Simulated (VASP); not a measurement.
Consider the following.

```
CELL_PARAMETERS angstrom
      3.02594     1.74703     6.01718
     -3.02594     1.74703     6.01718
      0.00000    -3.49405     6.01718
ATOMIC_POSITIONS crystal
  Cr 0.33347 0.33347 0.33347
  Cr 0.66653 0.66653 0.66653
  Cl 0.71899 0.07436 0.43065
  Cl 0.28101 0.92564 0.56935
  Cl 0.43065 0.71899 0.07436
  Cl 0.56935 0.28101 0.92564
  Cl 0.07436 0.43065 0.71899
  Cl 0.92564 0.56935 0.28101
```

The numbers are results of PBEsol GGA, VASP's PBE PAW potentials (set 64) (plane waves; VASP), not measurements. Settings: 300 eV cut-off, 3×3×3 Γ-centred mesh, Fermi-Dirac smearing of 0.050 eV, potentials Cr_pv Cl.

At this cut-off the stress carries a Pulay error, which pulls relaxed volumes low. The run has a spin-polarised start. Other spin orders were not tried in this run.

Question: Estimate the cell moment, energy per atom (σ→0), pressure, largest force.

Answer: 
- cell moment = 6.00 μB
- energy per atom (σ→0) = -5.152 eV/atom
- pressure = -3.83 GPa
- largest force = 0.543 eV/Å

Question: Give the moment on each site (PAW-sphere projection).

Answer: 
| site | moment (μB) |
|---|---|
| Cr1 | 2.88 |
| Cr2 | 2.88 |
| Cl3 | -0.03 |
| Cl4 | -0.03 |
| Cl5 | -0.03 |
| Cl6 | -0.03 |
| Cl7 | -0.03 |
| Cl8 | -0.03 |

The structure comes from a computed database's CrCl3 entry (R-3); how it stands against other phases isn't given here. The cell was not relaxed at this level.
